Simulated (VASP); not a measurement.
Consider the following.

```
CELL_PARAMETERS angstrom
      3.31934     0.00000     0.00000
     -1.65967     2.87463     0.00000
      0.00000     0.00000    13.60513
ATOMIC_POSITIONS crystal
  Mo 0.66667 0.33333 0.75000
  Mo 0.33333 0.66667 0.25000
  Se 0.66667 0.33333 0.37900
  Se 0.33333 0.66667 0.87900
  Se 0.33333 0.66667 0.62100
  Se 0.66667 0.33333 0.12100
```

The numbers are results of r2SCAN meta-GGA, VASP's PBE PAW potentials (set 64) (plane waves; VASP), not measurements. Settings: PREC = Normal, EDIFF = 1E-5, 400 eV cut-off, 10×10×3 Γ-centred mesh, Gaussian smearing of 0.050 eV, potentials Mo_sv Se.

### Question
The ions are relaxed. Which structure does the run end with?

### Answer

```
CELL_PARAMETERS angstrom
      3.31934     0.00000     0.00000
     -1.65967     2.87463     0.00000
      0.00000     0.00000    13.60513
ATOMIC_POSITIONS crystal
  Mo 0.66667 0.33333 0.75000
  Mo 0.33333 0.66667 0.25000
  Se 0.66667 0.33333 0.37175
  Se 0.33333 0.66667 0.87175
  Se 0.33333 0.66667 0.62825
  Se 0.66667 0.33333 0.12825
```
Space group P6_3/mmc (194), at a tolerance of 0.03 Å.

### Question
How much energy does the relaxation gain?

### Answer
The energy (σ→0) changes by -52.1 meV/atom, in 3 ionic steps.

The compound is MoSe2 in the 2H layered structure. This run relaxes the ions in a fixed cell. Symmetry was kept, so distortions that lower it aren't found.
